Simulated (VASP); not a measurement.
## Metal contacts to WS2

Does the barrier of WS2 follow the work function of the metal under it?

Program: VASP 6.6.1. Level of theory: optB86b-vdW, no spin polarisation; plane waves and PAW (W_sv, S), in the first sound run; inputs show where later runs differ. Results are calculated unless marked as measured.

## Step 1: The structure

The cell holds 3 atoms: 1 W and 2 S. Cell: a = 3.170 Å, b = 3.170 Å, c = 22.000 Å, α = 90.0°, β = 90.0°, γ = 120.0°. Vacuum lies along c.

Structure file:

```
W S
1.0
     3.17000    0.00000    0.00000
    -1.58500    2.74530    0.00000
     0.00000    0.00000   22.00000
W S
1 2
Direct
  0.33333 0.66667 0.50000
  0.66667 0.33333 0.42886
  0.66667 0.33333 0.57114
```

## Step 2: Relax the free sheet, optB86b-vdW

The sheet sets the in-plane lattice; the metals are strained to it.

Level: optB86b-vdW, no spin polarisation; plane waves and PAW (W_sv, S).

The input, INCAR:

```
SYSTEM = WS2
PREC = Accurate
ENCUT = 330
EDIFF = 1E-06
NELM = 120
ISMEAR = 0
SIGMA = 0.05
LREAL = Auto
ALGO = Normal
GGA = MK
AGGAC = 0
LUSE_VDW = .TRUE.
PARAM1 = 0.1234
PARAM2 = 1
LASPH = .TRUE.
NBANDS = 19
LORBIT = 11
LWAVE = .FALSE.
LCHARG = .FALSE.
KPAR = 16
IBRION = 2
NSW = 40
ISIF = 3
EDIFFG = -0.01
POTIM = 0.4
LATTICE_CONSTRAINTS = .TRUE. .TRUE. .FALSE.
```

The input, POSCAR:

```
WS2
1.0
    3.1700000000      0.0000000000      0.0000000000
   -1.5850000000      2.7453005300      0.0000000000
    0.0000000000      0.0000000000     22.0000000000
W S
1 2
Direct
    0.3333333333      0.6666666667      0.5000000000
    0.6666666667      0.3333333333      0.4288636364
    0.6666666667      0.3333333333      0.5711363636
```

The input, KPOINTS:

```
Automatic mesh
0
Gamma
12 12 1
0 0 0
```

Potentials, in the order of the species: W_sv and S (PBE family, release 64).

Launch:

```
> mpirun -np 16 vasp_std
```

The program printed:

```text
[banner, memory and clock lines left out]
running   16 mpi-ranks, on    1 nodes
[...]
|                                                                             |
|           W    W    AA    RRRRR   N    N  II  N    N   GGGG   !!!           |
|           W    W   A  A   R    R  NN   N  II  NN   N  G    G  !!!           |
|           W    W  A    A  R    R  N N  N  II  N N  N  G       !!!           |
|           W WW W  AAAAAA  RRRRR   N  N N  II  N  N N  G  GGG   !            |
|           WW  WW  A    A  R   R   N   NN  II  N   NN  G    G                |
|           W    W  A    A  R    R  N    N  II  N    N   GGGG   !!!           |
|                                                                             |
|     For optimal performance we recommend to set                             |
|       NCORE = 2 up to number-of-cores-per-socket                            |
|     NCORE specifies how many cores store one orbital (NPAR=cpu/NCORE).      |
|     This setting can greatly improve the performance of VASP for DFT.       |
[...]
POSCAR, INCAR and KPOINTS ok, starting setup
[...]
entering main loop
       N       E                     dE             d eps       ncg     rms          rms(c)
DAV:   1     0.148252764607E+03    0.14825E+03   -0.11407E+04   882   0.770E+02
DAV:   2    -0.733753830145E+01   -0.15559E+03   -0.15279E+03   956   0.216E+02
DAV:   3    -0.189489124483E+02   -0.11611E+02   -0.11554E+02  1027   0.597E+01
DAV:   4    -0.191127376116E+02   -0.16383E+00   -0.16356E+00   978   0.806E+00
[...]
DAV:  18    -0.177842965646E+02   -0.10897E-04   -0.10169E-06   636   0.439E-03    0.486E-03
DAV:  19    -0.177842982037E+02   -0.16391E-05   -0.30048E-07   608   0.276E-03    0.505E-03
DAV:  20    -0.177842980897E+02    0.11401E-06   -0.38406E-08   528   0.103E-03
   1 F= -.17784298E+02 E0= -.17784298E+02  d E =-.177843E+02
[... from here on, the cycles between the ionic steps are left out ...]
   2 F= -.17786412E+02 E0= -.17786412E+02  d E =-.211357E-02
   3 F= -.17786418E+02 E0= -.17786418E+02  d E =-.211984E-02
   4 F= -.17787303E+02 E0= -.17787303E+02  d E =-.885049E-03
 trial-energy change:   -0.000885  1 .order   -0.000913   -0.001794   -0.000032
 step:   1.0098(harm=  1.0078)  dis= 0.00509  next Energy=   -17.787303 (dE=-0.885E-03)
 reached required accuracy - stopping structural energy minimisation
```

It took 4.7 min on 16 MPI ranks of Intel Xeon 6975P-C (Granite Rapids), shared host; peak memory 8.9 GiB; 74 min of CPU time.

Lines that name or quote the potential files are left out of all logs, and their timing lines are given in words.

OUTCAR, selected parts (step 2):

```text
  Total       -0.0096077     -0.0096077     -0.1131278     -0.0000000      0.0000000      0.0000000
  in kB       -0.0806583     -0.0806583     -0.9497227     -0.0000000      0.0000000      0.0000000
  external PRESSURE =      -0.3703464 kB  Pullay stress =       0.0000000 kB

 POSITION                                       TOTAL-FORCE (eV/Angst)
 -----------------------------------------------------------------------------------
     -0.00000      1.82728     11.00000         0.000000     -0.000000      0.000000
      1.58247      0.91364      9.42140        -0.000000      0.000000      0.002159
      1.58247      0.91364     12.57860         0.000000      0.000000     -0.002159
 -----------------------------------------------------------------------------------
    total drift:                               -0.000001      0.000000     -0.000000

  FREE ENERGIE OF THE ION-ELECTRON SYSTEM (eV)
  ---------------------------------------------------
  free  energy   TOTEN  =       -17.7873029809 eV

  energy  without entropy=      -17.7873029809  energy(sigma->0) =      -17.78730298

 reached required accuracy - stopping structural energy minimisation

[... 3 further parts left out ...]
[key lines of the parts left out:]
E-fermi :  -1.9651
```

This run gave:

- energy(sigma→0) of the program: -17.7873 eV
- volume: 190.846 Å³
- ionic steps: 4

## Step 3: Levels of the free sheet, optB86b-vdW

The free sheet gives its levels against the core potential of W.

Level: optB86b-vdW, no spin polarisation; plane waves and PAW (W_sv, S).

System, named by how it was started: 2H-WS2 monolayer. The cell holds 9 atoms: 3 W and 6 S. Its edges and angles: a = 5.482 Å, b = 5.482 Å, c = 22.000 Å, α = 90.0°, β = 90.0°, γ = 120.0°. It derives from WS2 (2H-WS2 monolayer). Vacuum lies along c.

The input, INCAR:

```
SYSTEM = WS2
PREC = Normal
ENCUT = 330
EDIFF = 1E-06
NELM = 120
ISMEAR = 0
SIGMA = 0.05
LREAL = .FALSE.
ALGO = Fast
GGA = MK
AGGAC = 0
LUSE_VDW = .TRUE.
PARAM1 = 0.1234
PARAM2 = 1
LASPH = .TRUE.
NBANDS = 61
LORBIT = 11
LWAVE = .FALSE.
LCHARG = .FALSE.
KPAR = 8
NCORE = 2
IDIPOL = 3
LDIPOL = .TRUE.
DIPOL = 0.5 0.5 0.5
LVHAR = .TRUE.
LVACPOTAV = .TRUE.
NEDOS = 1500
```

The input, POSCAR:

```
WS2
1.0
    4.7474039819      2.7409149669      0.0000000000
   -4.7474039818      2.7409149669      0.0000000000
    0.0000000000      0.0000000000     22.0000000000
W S
3 6
Direct
    0.3333333333      0.3333333334      0.5000000000
    0.6666666667      0.0000000000      0.5000000000
    0.0000000000      0.6666666667      0.5000000000
    0.3333333333      0.0000000000      0.4282453238
    0.6666666667      0.6666666666      0.4282453238
    0.0000000000      0.3333333333      0.4282453238
    0.3333333333      0.0000000000      0.5717546762
    0.6666666667      0.6666666666      0.5717546762
    0.0000000000      0.3333333333      0.5717546762
```

The input, KPOINTS:

```
Automatic mesh
0
Gamma
9 9 1
0 0 0
```

Launch:

```
> mpirun -np 16 vasp_std
```

The program printed:

```text
[banner, memory and clock lines left out]
running   16 mpi-ranks, on    1 nodes
[...]
[... a notice as in an earlier step ...]

 [... a notice as in an earlier step ...]

 LDA part: xc-table for (Slater+PW92), standard interpolation
 POSCAR, INCAR and KPOINTS ok, starting setup
[...]
entering main loop
       N       E                     dE             d eps       ncg     rms          rms(c)
DAV:   1     0.546938839059E+03    0.54694E+03   -0.32698E+04  1752   0.735E+02
DAV:   2    -0.510415688515E+01   -0.55204E+03   -0.52925E+03  1969   0.227E+02
DAV:   3    -0.561139655388E+02   -0.51010E+02   -0.50286E+02  1896   0.663E+01
DAV:   4    -0.573422895681E+02   -0.12283E+01   -0.12233E+01  1912   0.112E+01
[...]
RMM:  20    -0.533589633235E+02   -0.52105E-05   -0.78705E-07  1405   0.497E-03    0.180E-03
RMM:  21    -0.533589668715E+02   -0.35480E-05   -0.30957E-07  1285   0.298E-03    0.108E-03
RMM:  22    -0.533589675105E+02   -0.63906E-06   -0.69950E-08  1074   0.141E-03
|                                                                             |
|           W    W    AA    RRRRR   N    N  II  N    N   GGGG   !!!           |
|           W    W   A  A   R    R  NN   N  II  NN   N  G    G  !!!           |
|           W    W  A    A  R    R  N N  N  II  N N  N  G       !!!           |
|           W WW W  AAAAAA  RRRRR   N  N N  II  N  N N  G  GGG   !            |
|           WW  WW  A    A  R   R   N   NN  II  N   NN  G    G                |
|           W    W  A    A  R    R  N    N  II  N    N   GGGG   !!!           |
|                                                                             |
|     Did not find any points to average over, which means that no vacuum     |
|     field-free region was found. Please increase the size of  your cell     |
|     in the dimension of the dipole correction to obtain accurate            |
|     workfunction values.                                                    |
|                                                                             |

   1 F= -.53358968E+02 E0= -.53358968E+02  d E =-.771539E-14
```

The job ended after 81 s (16 MPI ranks; peak memory 7 GiB).

OUTCAR, selected parts (step 3):

```text
  LATTYP: Found a hexagonal cell.
 ALAT       =     5.4818299338
 C/A-ratio  =     4.0132583947

 Subroutine GETGRP returns: Found 12 space group operations
 (whereof 12 operations were pure point group operations)

The static configuration has the point symmetry D_3h.

 Found     12 irreducible k-points:

   k-points           NKPTS =     12   k-points in BZ     NKDIM =     12   number of bands    NBANDS=     61

   dimension x,y,z NGX =    24 NGY =   24 NGZ =   98
   dimension x,y,z NGXF=    48 NGYF=   48 NGZF=  196

   ENCUT  =  330.0 eV  24.25 Ry    4.92 a.u.   8.12  8.12 32.59*2*pi/ulx,y,z

   NELECT =      78.0000    total number of electrons

 dipolmoment           0.000000      0.000000     -0.000000 electrons x Angstroem

 E-fermi :  -2.0777

 k-point     1 :       0.0000    0.0000    0.0000
  band No.  band energies     occupation
    ...
     35      -3.8707      2.00000
     36      -3.8707      2.00000
     37      -2.4650      2.00000
     38      -2.3288      2.00000
     39      -2.3288      2.00000
     40      -0.4199      0.00000
     41      -0.4199      0.00000
     42       0.6145      0.00000
     43       0.6145      0.00000
     44       0.7279      0.00000
    ...

 k-point     2 :       0.1111   -0.0000    0.0000
  band No.  band energies     occupation
    ...
     35      -3.9894      2.00000
     36      -3.7486      2.00000
     37      -2.5083      2.00000
     38      -2.4902      2.00000
     39      -2.4756      2.00000
     40      -0.2060      0.00000
     41      -0.1970      0.00000
     42       0.5343      0.00000
     43       0.5415      0.00000
     44       0.6634      0.00000
    ...

Total vdW correction in eV:     10.8146008

  Total       -0.0283698     -0.0283698     -0.3141091     -0.0000000      0.0000000      0.0000000
  in kB       -0.0793893     -0.0793893     -0.8789954     -0.0000000      0.0000000      0.0000000
  external PRESSURE =      -0.3459246 kB  Pullay stress =       0.0000000 kB

  energy-cutoff  :      330.00
  volume of cell :      572.54
      direct lattice vectors                 reciprocal lattice vectors
     4.747403982  2.740914967  0.000000000     0.105320719  0.182420836  0.000000000
    -4.747403982  2.740914967  0.000000000    -0.105320719  0.182420836  0.000000000
     0.000000000  0.000000000 22.000000000     0.000000000  0.000000000  0.045454545

 POSITION                                       TOTAL-FORCE (eV/Angst)
 -----------------------------------------------------------------------------------
     -0.00000      1.82728     11.00000         0.000000     -0.000000     -0.000000
      3.16494      1.82728     11.00000         0.000000      0.000000     -0.000000
     -3.16494      1.82728     11.00000        -0.000000      0.000000     -0.000000
      1.58247      0.91364      9.42140        -0.000000     -0.000000      0.000737
      0.00000      3.65455      9.42140        -0.000000     -0.000000      0.000737
     -1.58247      0.91364      9.42140        -0.000000     -0.000000      0.000737
      1.58247      0.91364     12.57860         0.000000      0.000000     -0.000737
      0.00000      3.65455     12.57860         0.000000      0.000000     -0.000737
     -1.58247      0.91364     12.57860        -0.000000      0.000000     -0.000737
 -----------------------------------------------------------------------------------
    total drift:                                0.000000     -0.000051      0.000006

  FREE ENERGIE OF THE ION-ELECTRON SYSTEM (eV)
  ---------------------------------------------------
  free  energy   TOTEN  =       -53.3589675105 eV

  energy  without entropy=      -53.3589675105  energy(sigma->0) =      -53.35896751

Total vdW correction in eV:     10.8146039

 vacuum level on the upper side and lower side of the slab         3.514         3.514

 total charge
# of ion       s       p       d       tot
------------------------------------------
    1        2.321   6.325   3.385  12.031
    2        2.321   6.325   3.385  12.031
    3        2.321   6.325   3.385  12.031
    4        1.360   2.361   0.000   3.721
    5        1.360   2.361   0.000   3.721
    6        1.360   2.361   0.000   3.721
    7        1.360   2.361   0.000   3.721
    8        1.360   2.361   0.000   3.721
    9        1.360   2.361   0.000   3.721
--------------------------------------------------
tot         15.125  33.142  10.156  58.423

[... 7 further parts left out ...]
```

This run gave:

* energy(sigma→0) of the program: -53.3590 eV
* highest filled level below the vacuum, upper and lower side: 5.84, 5.84 eV

## Step 4: Relax the metal slab, optB86b-vdW

One member in full, Au: the two lower layers are held.

Level: optB86b-vdW; plane waves and PAW (Au).

System, named by how it was started: Au slab. The cell holds 16 atoms: 16 Au. Its edges and angles: a = 5.482 Å, b = 5.482 Å, c = 30.217 Å, α = 90.0°, β = 90.0°, γ = 120.0°. It derives from Au. Vacuum lies along c.

The input, INCAR:

```
SYSTEM = Au
PREC = Normal
ENCUT = 330
EDIFF = 1E-05
NELM = 120
ISMEAR = 1
SIGMA = 0.1
LREAL = Auto
ALGO = Fast
GGA = MK
AGGAC = 0
LUSE_VDW = .TRUE.
PARAM1 = 0.1234
PARAM2 = 1
LASPH = .TRUE.
NBANDS = 109
LORBIT = 11
LWAVE = .FALSE.
LCHARG = .FALSE.
KPAR = 4
IBRION = 2
NSW = 30
ISIF = 2
EDIFFG = -0.03
POTIM = 0.4
MAXMIX = 40
IDIPOL = 3
LDIPOL = .TRUE.
DIPOL = 0.5 0.5 0.387
```

The input, POSCAR:

```
Au
1.0
    4.7474039820      2.7409149670      0.0000000000
   -4.7474039820      2.7409149670      0.0000000000
    0.0000000000      0.0000000000     30.2174581570
Au
16
Selective dynamics
Direct
    0.0000000000      0.0000000000      0.2647476160  F F F
    0.0000000000      0.5000000000      0.2647476160  F F F
    0.5000000000      0.0000000000      0.2647476160  F F F
    0.5000000000      0.5000000000      0.2647476160  F F F
    0.1666666670      0.3333333330      0.3459396690  F F F
    0.1666666670      0.8333333330      0.3459396690  F F F
    0.6666666670      0.3333333330      0.3459396690  F F F
    0.6666666670      0.8333333330      0.3459396690  F F F
    0.3333333330      0.1666666670      0.4271317220  T T T
    0.3333333330      0.6666666670      0.4271317220  T T T
    0.8333333330      0.1666666670      0.4271317220  T T T
    0.8333333330      0.6666666670      0.4271317220  T T T
    0.0000000000      0.0000000000      0.5083237750  T T T
    0.0000000000      0.5000000000      0.5083237750  T T T
    0.5000000000      0.0000000000      0.5083237750  T T T
    0.5000000000      0.5000000000      0.5083237750  T T T
```

The input, KPOINTS:

```
Automatic mesh
0
Gamma
6 6 1
0 0 0
```

The projector-augmented-wave data sets are Au (PBE family, release 64).

Launch:

```
> mpirun -np 4 vasp_std
```

The program printed:

```text
[banner, memory and clock lines left out]
running    4 mpi-ranks, on    1 nodes
[...]
[... a notice as in an earlier step ...]

 [... a notice as in an earlier step ...]

 LDA part: xc-table for (Slater+PW92), standard interpolation
 POSCAR, INCAR and KPOINTS ok, starting setup
[...]
entering main loop
       N       E                     dE             d eps       ncg     rms          rms(c)
DAV:   1     0.108236195485E+04    0.10824E+04   -0.61232E+04  1526   0.957E+02
DAV:   2     0.533673402779E+02   -0.10290E+04   -0.93575E+03  1831   0.240E+02
DAV:   3    -0.113281055924E+02   -0.64695E+02   -0.62414E+02  1708   0.585E+01
DAV:   4    -0.127800963576E+02   -0.14520E+01   -0.14441E+01  1892   0.885E+00
[...]
RMM:  20    -0.790748928670E+01   -0.54870E-04   -0.64308E-06   893   0.858E-03    0.119E-03
RMM:  21    -0.790750773815E+01   -0.18451E-04   -0.12083E-06   839   0.515E-03    0.957E-04
RMM:  22    -0.790751680312E+01   -0.90650E-05   -0.40402E-07   664   0.324E-03
   1 F= -.79075168E+01 E0= -.79052451E+01  d E =-.790752E+01
[... from here on, the cycles between the ionic steps are left out ...]
   2 F= -.79674118E+01 E0= -.79664529E+01  d E =-.598950E-01
   3 F= -.80649372E+01 E0= -.80663006E+01  d E =-.157420E+00
   4 F= -.80780202E+01 E0= -.80796146E+01  d E =-.170503E+00
   5 F= -.81469277E+01 E0= -.81475890E+01  d E =-.689076E-01
   6 F= -.82728721E+01 E0= -.82691738E+01  d E =-.194852E+00
   7 F= -.83071106E+01 E0= -.83057279E+01  d E =-.229090E+00
   8 F= -.83253429E+01 E0= -.83241191E+01  d E =-.247323E+00
   9 F= -.83254907E+01 E0= -.83242694E+01  d E =-.247471E+00
  10 F= -.83281790E+01 E0= -.83270255E+01  d E =-.268828E-02
  11 F= -.83286582E+01 E0= -.83275221E+01  d E =-.316743E-02
[...]
reached required accuracy - stopping structural energy minimisation
```

Elapsed: 25 min, on 4 MPI ranks; peak memory 3.3 GiB.

Parts of OUTCAR (step 4):

```text
  Total       17.6461157     17.6461157      4.8543887      0.0000000     -0.0000000      0.0000000
  in kB       35.9517494     35.9517494      9.8902087      0.0000000     -0.0000000      0.0000000
  external PRESSURE =      27.2645691 kB  Pullay stress =       0.0000000 kB

 POSITION                                       TOTAL-FORCE (eV/Angst)
 -----------------------------------------------------------------------------------
      0.00000      0.00000      8.00000         0.000000     -0.000000     -0.665944
     -2.37370      1.37046      8.00000        -0.000000      0.000000     -0.665944
      2.37370      1.37046      8.00000        -0.000000     -0.000000     -0.665944
      0.00000      2.74091      8.00000        -0.000000     -0.000000     -0.665944
     -0.79123      1.37046     10.45342         0.000000      0.000000      0.678035
     -3.16494      2.74091     10.45342         0.000000      0.000000      0.678035
      1.58247      2.74091     10.45342         0.000000     -0.000000      0.678035
     -0.79123      4.11137     10.45342         0.000000      0.000000      0.678035
      0.79123      1.37046     13.10508         0.000000      0.000000     -0.024808
     -1.58247      2.74091     13.10508         0.000000      0.000000     -0.024808
      3.16494      2.74091     13.10508         0.000000      0.000000     -0.024808
      0.79123      4.11137     13.10508         0.000000      0.000000     -0.024808
     -0.00000      0.00000     15.77915        -0.000000     -0.000000      0.012717
     -2.37370      1.37046     15.77915        -0.000000     -0.000000      0.012717
      2.37370      1.37046     15.77915        -0.000000     -0.000000      0.012717
      0.00000      2.74091     15.77915        -0.000000      0.000000      0.012717
 -----------------------------------------------------------------------------------
    total drift:                                0.000011     -0.000001      0.065123

  FREE ENERGIE OF THE ION-ELECTRON SYSTEM (eV)
  ---------------------------------------------------
  free  energy   TOTEN  =        -8.3286581736 eV

  energy  without entropy=       -8.3252498180  energy(sigma->0) =       -8.32752206

[... 1 part as in an earlier step ...]

[... 3 further parts left out ...]
[key lines of the parts left out:]
E-fermi :  -0.2933
```

Numbers from this step:

| Quantity | Value |
| --- | --- |
| energy(sigma→0) of the program | -8.3275 eV |
| ionic steps | 11 |

(Continued in part 2 of 3.)

[Lines on the potential files, build, host, timing and source positions are cut from VASP's logs without a mark.]

[Logs are printed without paths, hosts, clocks, repeated set-up lines and the standing remarks that a program may print on its own settings, such as how far it seeks lower states.]

[Hosts, paths, dates, database ids (printed as entryN), source tags and the programs' standing remarks are cut or masked in the printed files.]

[In band tables of VASP the shares of atoms and orbitals are scaled to a sum of 1 inside the atoms' spheres.]
